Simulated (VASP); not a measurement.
All values below come from PBE0 hybrid, VASP's PBE PAW potentials (set 64) (plane waves; VASP).

The input files of a VASP run:

### KPOINTS
```
K-points
0
Gamma
  2 2 2
```

INCAR:
```
EDIFF = 1E-6   # SCF stop (eV)
SYSTEM = ZnSnO3
LCHARG = .False.
PRECFOCK = Fast
LWAVE = .False.
HFRCUT = -1
AEXX = 0.25
LMAXMIX = 4   # l cut-off of mixed one-centre charges
ISYM = 3
SIGMA = 0.02   # width (eV)
NELM = 100   # most electronic steps
LHFCALC = .True.
ISMEAR = -1   # Fermi-Dirac
GGA = PE   # PBE
LASPH = .True.   # aspherical one-centre terms
ALGO = Normal
LREAL = .False.   # projection in real space or not
PREC = Accurate
ISIF = 2
ENCUT = 400   # plane-wave cut-off (eV)
```

POSCAR:
```
ZnSnO3
1
    2.6754450000     1.5446690000     4.7414830000
   -2.6754450000     1.5446690000     4.7414830000
    0.0000000000    -3.0893380000     4.7414830000
Zn Sn O
2 2 6
Direct
  0.2840700000   0.2840700000   0.2840700000
  0.7840700000   0.7840700000   0.7840700000
  0.0018400000   0.0018400000   0.0018400000
  0.5018400000   0.5018400000   0.5018400000
  0.8927700000   0.2128100000   0.6071000000
  0.6071000000   0.8927700000   0.2128100000
  0.2128100000   0.6071000000   0.8927700000
  0.1071000000   0.7128100000   0.3927700000
  0.7128100000   0.3927700000   0.1071000000
  0.3927700000   0.1071000000   0.7128100000
```

POTCAR, in this order: Zn Sn_d O (PBE.64 set). Program: vasp_std.

At this cut-off the stress carries a Pulay error, which pulls relaxed volumes low. Gaps are read on the run's mesh, which can miss a band edge. Unless said otherwise, spin-orbit coupling is left out, though it shifts the bands of the heavy elements here.

Question: Predict the energy per atom (σ→0), pressure, band gap (on the k-mesh).

Answer: 
```yaml
energy per atom (σ→0): -7.395 eV/atom
band gap (on the k-mesh): 3.48 eV
pressure: -13.24 GPa
```

### OSZICAR
```
...
DAV:  15    -0.739510637883E+02   -0.16547E-04   -0.68954E-05   592   0.709E-02    0.894E-02
DAV:  16    -0.739510754206E+02   -0.11632E-04   -0.21723E-05   488   0.456E-02    0.539E-02
DAV:  17    -0.739510842046E+02   -0.87840E-05   -0.14142E-05   504   0.278E-02    0.321E-02
DAV:  18    -0.739510891690E+02   -0.49644E-05   -0.27748E-06   368   0.150E-02    0.195E-02
DAV:  19    -0.739510916795E+02   -0.25105E-05   -0.16339E-06   312   0.894E-03    0.114E-02
DAV:  20    -0.739510929778E+02   -0.12983E-05   -0.56951E-07   268   0.589E-03    0.680E-03
DAV:  21    -0.739510935991E+02   -0.62133E-06   -0.25379E-07   228   0.450E-03
   1 F= -.73951094E+02 E0= -.73951094E+02  d E =-.202284E-10
```

The structure comes from a computed database's ZnSnO3 entry; how it stands against other phases isn't given here. The cell was not relaxed at this level. The k-mesh is coarse (spacing up to 0.71 per Å, 2π included), so the numbers may not be converged in it. The run is one of a series of settings (AEXX = 0.25, HFRCUT = -1, ISYM = 3, LHFCALC = .TRUE., PRECFOCK = Fast, KPOINTS 2×2×2 Γ-centred mesh against the base run), some of them coarse on purpose.
